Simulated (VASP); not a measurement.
Computed with r2SCAN meta-GGA, VASP's PBE PAW potentials (set 64) (plane waves; VASP 6.6.1). For the first row: Numerical set-up: 400 eV cut-off, 9×9×9 Γ-centred mesh, tetrahedra with Blöchl corrections, potentials Mo_sv Te.

| system | energy (eV/atom) |
|---|---|
| Te2Mo (hypothetical fluorite structure, relaxed, space group Fm-3m, no starting moments set) | -25.3455 |
| Mo (bcc) | -26.0787 |
| Te (trig) | -25.4140 |

The references are the elements' solids at the same level; no temperature or zero-point terms are added.   Spin-orbit coupling is left out. Real MoTe2 is layered, so the result doesn't speak for its stability.

Task: What is the formation energy per atom of Te2Mo in this hypothetical fluorite structure?

Result: The references average (1×(-26.0787) + 2×(-25.4140))/3 = -25.6356 eV, so the formation energy is -25.3455 − (-25.6356) = 0.290 eV/atom.
